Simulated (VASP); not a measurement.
# PbS in VASP: how settings move the PBE single point

Aim: see what changed inputs do to the PBE single point of rocksalt PbS, under +3.0 % biaxial strain in the (111) plane, free along [111].

The runs shown are made with VASP 6.6.1. PAW datasets, plane waves. No spin polarisation (in the reference) and no zero-point or thermal motion.

## Step 1: The cell

The cell comes from an earlier relaxation with r2SCAN in another program, then strained, with the atoms relaxed again. Some of the altered inputs switch spin polarisation on.

The symmetry is R-3m (No. 166, trigonal); a = 4.351 Å, c = 10.020 Å in the conventional setting, 27.38 Å³ an atom. Near Pb stand 6 S at 3.02 Å; near S stand 6 Pb at 3.02 Å.

As a file:

```
CELL_PARAMETERS angstrom
-0.12284 2.95401 2.95401
2.95401 -0.12284 2.95401
2.95401 2.95401 -0.12284
ATOMIC_POSITIONS crystal
Pb 0.00000 0.00000 0.00000
S 0.50000 0.50000 0.50000
```

## Step 2: Reference

File INCAR:

```
ENCUT = 520.000000
SIGMA = 0.020000
EDIFF = 1.00e-07
GGA = PE
PREC = Accurate
IBRION = -1
ISIF = 2
ISMEAR = -1
NBANDS = 17
NELM = 120
NSW = 0
LASPH = .TRUE.
LCHARG = .FALSE.
LWAVE = .FALSE.
LREAL = .FALSE.
```

File KPOINTS:

```
KPOINTS created by Atomic Simulation Environment
0
Gamma
8 8 8
0 0 0
```

File POSCAR:

```
Pb S
 1.0000000000000000
    -0.1228370319000000    2.9540126245999998    2.9540126245999998
     2.9540126245999998   -0.1228370319000000    2.9540126245999998
     2.9540126245999998    2.9540126245999998   -0.1228370319000000
 Pb  S
   1   1
Cartesian
  0.0000000000000000  0.0000000000000000  0.0000000000000000
  2.8925941086500000  2.8925941086500000  2.8925941086500000
```

A file KPOINTS_OPT adds named points for the levels; it doesn't enter the self-consistent loop.

Potentials: the recommended PBE PAW datasets, 20 valence electrons.

Started as:

```sh
$ mpirun -np 1 vasp_std
```

The closing lines of the self-consistent loop in OSZICAR:

```text
DAV:  11    -0.875257867393E+01   -0.23203E-05   -0.64110E-05  3071   0.855E-02    0.144E-02
DAV:  12    -0.875257975348E+01   -0.10796E-05   -0.41771E-06  2795   0.205E-02    0.342E-03
DAV:  13    -0.875257973628E+01    0.17201E-07   -0.18752E-07  2926   0.491E-03
   1 F= -.87525797E+01 E0= -.87525706E+01  d E =-.182156E-04
```

Wall time 35 s (1 MPI rank of Intel Xeon Platinum 8488C, shared host); peak memory 0.22 GiB.

It gives: energy (σ→0) -8.7526 eV, pressure -0.65 GPa, gap on the mesh 0.17 eV.

## Step 3: Altered input 1

File INCAR:

```
SIGMA = 0.020000
GGA = PE
PREC = Accurate
IBRION = -1
ISIF = 2
ISMEAR = -1
NBANDS = 17
NSW = 0
LASPH = .TRUE.
LCHARG = .FALSE.
LWAVE = .FALSE.
LREAL = .FALSE.
EDIFF = 1e-08
ENCUT = 350
NELM = 71
```

KPOINTS is that of step 2.

POSCAR is that of step 2.

Started as:

```sh
$ mpirun -np 1 vasp_std
```

Printed to the terminal (iteration lines stand in OSZICAR):

```text
POSCAR found type information on POSCAR PbS
 POSCAR found :  2 types and       2 ions
 LDA part: xc-table for (Slater+PW92), standard interpolation
 POSCAR, INCAR and KPOINTS ok, starting setup
 FFT: planning ... GRIDC
 FFT: planning ... GRID_SOFT
 FFT: planning ... GRID
 WAVECAR not read
 entering main loop
```

OSZICAR:

```text
N       E                     dE             d eps       ncg     rms          rms(c)
DAV:   1     0.140655203606E+03    0.14066E+03   -0.76644E+03  2210   0.908E+02
DAV:   2     0.948242282628E+00   -0.13971E+03   -0.13481E+03  2417   0.269E+02
DAV:   3    -0.906224967408E+01   -0.10010E+02   -0.99557E+01  2881   0.800E+01
DAV:   4    -0.927650128429E+01   -0.21425E+00   -0.21406E+00  2870   0.134E+01
DAV:   5    -0.928489334300E+01   -0.83921E-02   -0.83915E-02  3230   0.242E+00    0.428E+00
DAV:   6    -0.874595721482E+01    0.53894E+00   -0.15907E+00  3407   0.799E+00    0.301E+00
DAV:   7    -0.874720211415E+01   -0.12449E-02   -0.14504E-01  2575   0.185E+00    0.179E+00
DAV:   8    -0.875086498126E+01   -0.36629E-02   -0.18362E-02  2574   0.141E+00    0.352E-01
DAV:   9    -0.875020329311E+01    0.66169E-03   -0.40804E-03  3500   0.521E-01    0.982E-02
DAV:  10    -0.875043933500E+01   -0.23604E-03   -0.43019E-04  2440   0.116E-01    0.745E-02
DAV:  11    -0.875044336121E+01   -0.40262E-05   -0.65653E-05  3074   0.873E-02    0.153E-02
DAV:  12    -0.875044436295E+01   -0.10017E-05   -0.42412E-06  2791   0.207E-02    0.279E-03
DAV:  13    -0.875044435909E+01    0.38617E-08   -0.19691E-07  3072   0.498E-03    0.933E-04
DAV:  14    -0.875044437633E+01   -0.17245E-07   -0.12696E-07  2472   0.183E-03    0.281E-04
DAV:  15    -0.875044439530E+01   -0.18966E-07   -0.42005E-09  2625   0.690E-04    0.214E-04
DAV:  16    -0.875044441308E+01   -0.17788E-07   -0.58812E-10  1383   0.181E-04    0.296E-05
DAV:  17    -0.875044441265E+01    0.43497E-09   -0.10098E-10  1383   0.148E-04
   1 F= -.87504444E+01 E0= -.87504353E+01  d E =-.182082E-04
```

OUTCAR, selected sections:

```text
k-points           NKPTS =     65   k-points in BZ     NKDIM =     65   number of bands    NBANDS=     17

   NELECT =      20.0000    total number of electrons

   dimension x,y,z NGX =    28 NGY =   28 NGZ =   28
   dimension x,y,z NGXF=    56 NGYF=   56 NGZF=   56

  energy-cutoff  :      350.00
  volume of cell :       54.77
      direct lattice vectors                 reciprocal lattice vectors
    -0.122837032  2.954012625  2.954012625    -0.159053429  0.165954326  0.165954326
     2.954012625 -0.122837032  2.954012625     0.165954326 -0.159053429  0.165954326
     2.954012625  2.954012625 -0.122837032     0.165954326  0.165954326 -0.159053429

 k-points in reciprocal lattice and weights: KPOINTS created by Atomic Simulation Env
   0.00000000  0.00000000  0.00000000       0.002
   0.12500000  0.00000000 -0.00000000       0.012
   0.25000000  0.00000000 -0.00000000       0.012
   0.37500000 -0.00000000  0.00000000       0.012
   0.50000000  0.00000000 -0.00000000       0.006
   0.12500000  0.12500000 -0.00000000       0.012
   0.25000000  0.12500000 -0.00000000       0.023
   0.37500000  0.12500000 -0.00000000       0.023
[... 57 more k-points ...]

 E-fermi :   5.3139

 k-point     1 :       0.0000    0.0000    0.0000
  band No.  band energies     occupation
      1     -11.5679      2.00000
      2     -11.5679      2.00000
      3     -11.5665      2.00000
      4     -11.5356      2.00000
      5     -11.5356      2.00000
      6      -7.9647      2.00000
      7      -0.9581      2.00000
      8       3.1367      2.00000
      9       3.1367      2.00000
     10       3.5410      2.00000
     11      10.2181      0.00000
     12      10.2979      0.00000
     13      10.2979      0.00000
     14      11.7995      0.00000
     15      11.7995      0.00000
     16      12.6263      0.00000
     17      14.0677      0.00000

 k-point     2 :       0.1250    0.0000   -0.0000
  band No.  band energies     occupation
      1     -11.5692      2.00000
      2     -11.5676      2.00000
      3     -11.5613      2.00000
      4     -11.5373      2.00000
      5     -11.5339      2.00000
      6      -7.8444      2.00000
      7      -1.3490      2.00000
      8       3.1884      2.00000
      9       3.4119      2.00000
     10       3.5851      2.00000
     11       9.1272      0.00000
     12       9.5977      0.00000
     13       9.6360      0.00000
     14      11.9750      0.00000
     15      12.1236      0.00000
     16      12.8607      0.00000
     17      15.0205      0.00000

[... the tables of k-points 3 to 65 left out ...]

  Total       -0.3119828     -0.3119828     -0.3119828      0.2579890      0.2579890      0.2579890
  in kB       -9.1266455     -9.1266455     -9.1266455      7.5471296      7.5471296      7.5471296
  external PRESSURE =      -9.1266455 kB  Pullay stress =       0.0000000 kB

 POSITION                                       TOTAL-FORCE (eV/Angst)
 -----------------------------------------------------------------------------------
      0.00000      0.00000      0.00000         0.000000     -0.000000      0.000000
      2.89259      2.89259      2.89259        -0.000000      0.000000     -0.000000
 -----------------------------------------------------------------------------------
    total drift:                                0.000000      0.000000      0.000000

  FREE ENERGIE OF THE ION-ELECTRON SYSTEM (eV)
  ---------------------------------------------------
  free  energy   TOTEN  =        -8.7504444126 eV

  energy  without entropy=       -8.7504262045  energy(sigma->0) =       -8.75043531
```

It took 33 s on 1 MPI rank of Intel Xeon Platinum 8488C, shared host; peak memory 0.17 GiB.

Changed: EDIFF = 1e-08, ENCUT = 350, NELM = 71. VASP runs to the end. Against the reference the energy moves by +1.1 meV/atom.

## Step 4: Altered input 2

Changes to INCAR since step 2:

```diff
@@ -15 +15,4 @@
 LREAL = .FALSE.
+NELECT = 19
+ISPIN = 2
+MAGMOM = -2 2
```

KPOINTS is that of step 2.

POSCAR is that of step 2.

Started as:

```sh
$ mpirun -np 1 vasp_std
```

Printed to the terminal (iteration lines stand in OSZICAR):

```text
POSCAR found type information on POSCAR PbS
 POSCAR found :  2 types and       2 ions
 LDA part: xc-table for (Slater+PW92), standard interpolation
 POSCAR, INCAR and KPOINTS ok, starting setup
 FFT: planning ... GRIDC
 FFT: planning ... GRID_SOFT
 FFT: planning ... GRID
 WAVECAR not read
 entering main loop
 the old and the new charge density differ
    0.951E+00
```

OSZICAR:

```text
N       E                     dE             d eps       ncg     rms          rms(c)
DAV:   1     0.145041560740E+03    0.14504E+03   -0.87761E+03  4436   0.111E+03
DAV:   2    -0.961937311197E+00   -0.14600E+03   -0.13992E+03  4720   0.296E+02
DAV:   3    -0.117827481808E+02   -0.10821E+02   -0.10635E+02  5824   0.857E+01
DAV:   4    -0.120580876953E+02   -0.27534E+00   -0.27490E+00  5652   0.153E+01
DAV:   5    -0.120690616803E+02   -0.10974E-01   -0.10973E-01  6585   0.291E+00    0.951E+00
DAV:   6    -0.129028339501E+02   -0.83377E+00   -0.60865E-01  5446   0.849E+00    0.352E+00
DAV:   7    -0.129546573674E+02   -0.51823E-01   -0.18054E-01  5505   0.326E+00    0.151E+00
DAV:   8    -0.129738469279E+02   -0.19190E-01   -0.81418E-02  6131   0.151E+00    0.544E-01
DAV:   9    -0.129735939305E+02    0.25300E-03   -0.99227E-03  5595   0.760E-01    0.270E-01
DAV:  10    -0.129730489560E+02    0.54497E-03   -0.25569E-03  5835   0.478E-01    0.133E-01
DAV:  11    -0.129724106849E+02    0.63827E-03   -0.38090E-04  5815   0.241E-01    0.770E-02
DAV:  12    -0.129724374279E+02   -0.26743E-04   -0.13359E-04  5419   0.945E-02    0.223E-02
DAV:  13    -0.129724368827E+02    0.54516E-06   -0.28931E-05  5492   0.465E-02    0.878E-03
DAV:  14    -0.129724385277E+02   -0.16449E-05   -0.31623E-06  5736   0.128E-02    0.423E-03
DAV:  15    -0.129724384435E+02    0.84184E-07   -0.36730E-07  5858   0.362E-03
   1 F= -.12972438E+02 E0= -.12971325E+02  d E =-.222711E-02  mag=     0.0002
```

Parts of OUTCAR:

```text
k-points           NKPTS =     65   k-points in BZ     NKDIM =     65   number of bands    NBANDS=     17

   NELECT =      19.0000    total number of electrons

   dimension x,y,z NGX =    32 NGY =   32 NGZ =   32
   dimension x,y,z NGXF=    64 NGYF=   64 NGZF=   64

  energy-cutoff  :      520.00
  volume of cell :       54.77
      direct lattice vectors                 reciprocal lattice vectors
    -0.122837032  2.954012625  2.954012625    -0.159053429  0.165954326  0.165954326
     2.954012625 -0.122837032  2.954012625     0.165954326 -0.159053429  0.165954326
     2.954012625  2.954012625 -0.122837032     0.165954326  0.165954326 -0.159053429

 k-points in reciprocal lattice and weights: KPOINTS created by Atomic Simulation Env
   0.00000000  0.00000000  0.00000000       0.002
   0.12500000  0.00000000 -0.00000000       0.012
   0.25000000  0.00000000 -0.00000000       0.012
   0.37500000 -0.00000000  0.00000000       0.012
   0.50000000  0.00000000 -0.00000000       0.006
   0.12500000  0.12500000 -0.00000000       0.012
   0.25000000  0.12500000 -0.00000000       0.023
   0.37500000  0.12500000 -0.00000000       0.023
[... 57 more k-points ...]

 E-fermi :   3.8019

 k-point     1 :       0.0000    0.0000    0.0000
  band No.  band energies     occupation
      1     -11.5434      1.00000
      2     -11.5434      1.00000
      3     -11.5369      1.00000
      4     -11.5147      1.00000
      5     -11.5147      1.00000
      6      -8.2482      1.00000
      7      -0.9966      1.00000
      8       2.8233      1.00000
      9       2.8233      1.00000
     10       3.2083      1.00000
     11      10.4560      0.00000
     12      10.4982      0.00000
     13      10.4982      0.00000
     14      12.1654      0.00000
     15      12.1654      0.00000
     16      12.9655      0.00000
     17      14.5355      0.00000

 k-point     2 :       0.1250    0.0000   -0.0000
  band No.  band energies     occupation
      1     -11.5463      1.00000
      2     -11.5425      1.00000
      3     -11.5331      1.00000
      4     -11.5159      1.00000
      5     -11.5116      1.00000
      6      -8.1435      1.00000
      7      -1.3729      1.00000
      8       2.8725      1.00000
      9       3.1035      1.00000
     10       3.2692      1.00000
     11       9.3895      0.00000
     12       9.8067      0.00000
     13       9.8651      0.00000
     14      12.4184      0.00000
     15      12.4759      0.00000
     16      13.2000      0.00000
     17      15.2873      0.00000

[... the tables of k-points 3 to 65 left out ...]

  Total      -11.4275187    -11.4275187    -11.4275187      0.2774928      0.2774928      0.2774928
  in kB     -334.2969986   -334.2969986   -334.2969986      8.1176870      8.1176870      8.1176870
  external PRESSURE =    -334.2969986 kB  Pullay stress =       0.0000000 kB

 POSITION                                       TOTAL-FORCE (eV/Angst)
 -----------------------------------------------------------------------------------
      0.00000      0.00000      0.00000        -0.000000      0.000000     -0.000000
      2.89259      2.89259      2.89259         0.000000     -0.000000      0.000000
 -----------------------------------------------------------------------------------
    total drift:                                0.000000     -0.000000     -0.000000

  FREE ENERGIE OF THE ION-ELECTRON SYSTEM (eV)
  ---------------------------------------------------
  free  energy   TOTEN  =       -12.9724384435 eV

  energy  without entropy=      -12.9702113359  energy(sigma->0) =      -12.97132489
```

Wall time 91 s (1 MPI rank of Intel Xeon Platinum 8488C, shared host); peak memory 0.26 GiB.

Changed: NELECT = 19, ISPIN = 2, MAGMOM = -2 2. VASP runs to the end. Its total energy is on another scale than the reference's; the pressure goes from -0.7 to -33.4 GPa. The pressure of a charged cell depends on the background and is no physical response. The cell is charged, with a uniform background to balance it. The run starts with moments and ends with 0.00 μB a cell; with opposed starts a zero total doesn't show whether local moments remain.

## Step 5: Altered input 3

File INCAR:

```
SIGMA = 0.020000
EDIFF = 1.00e-07
GGA = PE
PREC = Accurate
IBRION = -1
ISIF = 2
ISMEAR = -1
NBANDS = 17
NSW = 0
LASPH = .TRUE.
LCHARG = .FALSE.
LWAVE = .FALSE.
LREAL = .FALSE.
ENCUT = 500
NELM = 78
```

KPOINTS is that of step 2.

POSCAR is that of step 2.

Started as:

```sh
$ mpirun -np 1 vasp_std
```

Standard output, without the iteration lines:

```text
POSCAR found type information on POSCAR PbS
 POSCAR found :  2 types and       2 ions
 LDA part: xc-table for (Slater+PW92), standard interpolation
 POSCAR, INCAR and KPOINTS ok, starting setup
 FFT: planning ... GRIDC
 FFT: planning ... GRID_SOFT
 FFT: planning ... GRID
 WAVECAR not read
 entering main loop
```

OSZICAR:

```text
N       E                     dE             d eps       ncg     rms          rms(c)
DAV:   1     0.153397690567E+03    0.15340E+03   -0.94375E+03  2242   0.118E+03
DAV:   2     0.280021115507E+01   -0.15060E+03   -0.14498E+03  2328   0.305E+02
DAV:   3    -0.897264263860E+01   -0.11773E+02   -0.11654E+02  2822   0.904E+01
DAV:   4    -0.927575339142E+01   -0.30311E+00   -0.30273E+00  2883   0.160E+01
DAV:   5    -0.928694442926E+01   -0.11191E-01   -0.11190E-01  3231   0.295E+00    0.430E+00
DAV:   6    -0.874771668481E+01    0.53923E+00   -0.15892E+00  3440   0.808E+00    0.301E+00
DAV:   7    -0.874928461904E+01   -0.15679E-02   -0.14738E-01  2558   0.188E+00    0.180E+00
DAV:   8    -0.875300402301E+01   -0.37194E-02   -0.18518E-02  2629   0.140E+00    0.368E-01
DAV:   9    -0.875229242968E+01    0.71159E-03   -0.42315E-03  3454   0.527E-01    0.973E-02
DAV:  10    -0.875252929460E+01   -0.23686E-03   -0.43753E-04  2474   0.116E-01    0.780E-02
DAV:  11    -0.875253220478E+01   -0.29102E-05   -0.61636E-05  3088   0.833E-02    0.142E-02
DAV:  12    -0.875253325001E+01   -0.10452E-05   -0.40991E-06  2702   0.208E-02    0.356E-03
DAV:  13    -0.875253323108E+01    0.18937E-07   -0.19870E-07  2968   0.494E-03
   1 F= -.87525332E+01 E0= -.87525241E+01  d E =-.182462E-04
```

From OUTCAR:

```text
k-points           NKPTS =     65   k-points in BZ     NKDIM =     65   number of bands    NBANDS=     17

   NELECT =      20.0000    total number of electrons

   dimension x,y,z NGX =    30 NGY =   30 NGZ =   30
   dimension x,y,z NGXF=    60 NGYF=   60 NGZF=   60

  energy-cutoff  :      500.00
  volume of cell :       54.77
      direct lattice vectors                 reciprocal lattice vectors
    -0.122837032  2.954012625  2.954012625    -0.159053429  0.165954326  0.165954326
     2.954012625 -0.122837032  2.954012625     0.165954326 -0.159053429  0.165954326
     2.954012625  2.954012625 -0.122837032     0.165954326  0.165954326 -0.159053429

 k-points in reciprocal lattice and weights: KPOINTS created by Atomic Simulation Env
   0.00000000  0.00000000  0.00000000       0.002
   0.12500000  0.00000000 -0.00000000       0.012
   0.25000000  0.00000000 -0.00000000       0.012
   0.37500000 -0.00000000  0.00000000       0.012
   0.50000000  0.00000000 -0.00000000       0.006
   0.12500000  0.12500000 -0.00000000       0.012
   0.25000000  0.12500000 -0.00000000       0.023
   0.37500000  0.12500000 -0.00000000       0.023
[... 57 more k-points ...]

 E-fermi :   5.3139

 k-point     1 :       0.0000    0.0000    0.0000
  band No.  band energies     occupation
      1     -11.5725      2.00000
      2     -11.5725      2.00000
      3     -11.5710      2.00000
      4     -11.5401      2.00000
      5     -11.5401      2.00000
      6      -7.9647      2.00000
      7      -0.9570      2.00000
      8       3.1362      2.00000
      9       3.1362      2.00000
     10       3.5405      2.00000
     11      10.2184      0.00000
     12      10.2982      0.00000
     13      10.2982      0.00000
     14      11.7980      0.00000
     15      11.7980      0.00000
     16      12.6245      0.00000
     17      14.0670      0.00000

 k-point     2 :       0.1250    0.0000   -0.0000
  band No.  band energies     occupation
      1     -11.5737      2.00000
      2     -11.5721      2.00000
      3     -11.5659      2.00000
      4     -11.5418      2.00000
      5     -11.5384      2.00000
      6      -7.8443      2.00000
      7      -1.3480      2.00000
      8       3.1879      2.00000
      9       3.4115      2.00000
     10       3.5846      2.00000
     11       9.1272      0.00000
     12       9.5977      0.00000
     13       9.6361      0.00000
     14      11.9738      0.00000
     15      12.1222      0.00000
     16      12.8590      0.00000
     17      15.0189      0.00000

[... the tables of k-points 3 to 65 left out ...]

  Total       -0.2227522     -0.2227522     -0.2227522      0.2582457      0.2582457      0.2582457
  in kB       -6.5163227     -6.5163227     -6.5163227      7.5546376      7.5546376      7.5546376
  external PRESSURE =      -6.5163227 kB  Pullay stress =       0.0000000 kB

 POSITION                                       TOTAL-FORCE (eV/Angst)
 -----------------------------------------------------------------------------------
      0.00000      0.00000      0.00000        -0.000000      0.000000      0.000000
      2.89259      2.89259      2.89259         0.000000     -0.000000     -0.000000
 -----------------------------------------------------------------------------------
    total drift:                               -0.000000      0.000000      0.000000

  FREE ENERGIE OF THE ION-ELECTRON SYSTEM (eV)
  ---------------------------------------------------
  free  energy   TOTEN  =        -8.7525332311 eV

  energy  without entropy=       -8.7525149849  energy(sigma->0) =       -8.75252411
```

Run time: 40 s. Hardware: 1 MPI rank of Intel Xeon Platinum 8488C, shared host; peak memory 0.2 GiB.

Changed: ENCUT = 500, NELM = 78. The run ends normally. Against the reference the energy moves by less than 0.1 meV/atom.

(Part 1 of 2 ends here.)
